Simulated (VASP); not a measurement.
VASP runs on GaSb (space group F-43m) share one base input (PBE GGA, plane waves, VASP's PBE PAW potentials (set 64)) and change the settings named in each case.

KPOINTS:
```
Automatic mesh
0
Gamma
6 6 6
0 0 0
```

### POSCAR
```
GaSb
1
    0.0000000000     3.1084970000     3.1084970000
    3.1084970000     0.0000000000     3.1084970000
    3.1084970000     3.1084970000     0.0000000000
Ga Sb
1 1
Direct
  0.0000000000   0.0000000000   0.0000000000
  0.7500000000   0.7500000000   0.7500000000
```

INCAR:
```
ISMEAR = 1   # Methfessel-Paxton
ALGO = Normal   # blocked Davidson
EDIFF = 1E-6   # SCF stop (eV)
PREC = Accurate
LASPH = T   # aspherical one-centre terms
NELM = 100   # most electronic steps
LMAXMIX = 4   # l cut-off of mixed one-centre charges
ENCUT = 300   # plane-wave cut-off (eV)
SIGMA = 0.1
LWAVE = F
LREAL = F
GGA = PE   # PBE
LCHARG = F
SYSTEM = GaSb
ISIF = 2
```

POTCAR, in this order: Ga_d Sb (PBE.64 set). Program: vasp_std.

```
change                                                                                                                                                        E(σ→0) (eV/atom)  pressure (GPa)  −TS (eV)
------------------------------------------------------------------------------------------------------------------------------------------------------------  ----------------  --------------  --------
base run                                                                                                                                                               -3.6719            0.04   -0.0003
GGA_COMPAT = .FALSE., LNONCOLLINEAR = .TRUE., LSORBIT = .TRUE., MAGMOM = 0.0 0.0 0.0 0.0 0.0 0.0, program vasp_ncl                                                     -3.7068            0.08   -0.0001
GGA removed, GGA_COMPAT = .FALSE., LNONCOLLINEAR = .TRUE., LSORBIT = .TRUE., MAGMOM = 0.0 0.0 0.0 0.0 0.0 0.0, POTCAR Ga_d Sb (LDA.64 set), program vasp_ncl           -4.3314           -3.50   -0.0003
GGA removed, POTCAR Ga_d Sb (LDA.64 set)                                                                                                                                   ___             ___       ___
GGA = PS                                                                                                                                                               -4.0511           -2.24   -0.0003
GGA = RP                                                                                                                                                               -3.3368            1.50   -0.0003
GGA = RE                                                                                                                                                               -3.3867            1.09   -0.0003
GGA removed, LMIXTAU = .TRUE., METAGGA = R2SCAN                                                                                                                       -18.7802           -2.02   -0.0002
GGA = 91                                                                                                                                                               -3.6995           -0.01   -0.0003
```

### Question
What belongs in the gaps?

### Answer

- GGA removed, POTCAR Ga_d Sb (LDA.64 set), E(σ→0) (eV/atom): -4.2943
- GGA removed, POTCAR Ga_d Sb (LDA.64 set), pressure (GPa): -3.62
- GGA removed, POTCAR Ga_d Sb (LDA.64 set), −TS (eV): -0.0002

Energies of different potentials or functionals have different zeros. At this cut-off the stress carries a Pulay error, which pulls relaxed volumes low. Unless said otherwise, spin-orbit coupling is left out, though it shifts the bands of the heavy elements here.

The structure comes from a computed database's GaSb entry; how it stands against other phases isn't given here. The cell was not relaxed at this level, and it may have been scaled.
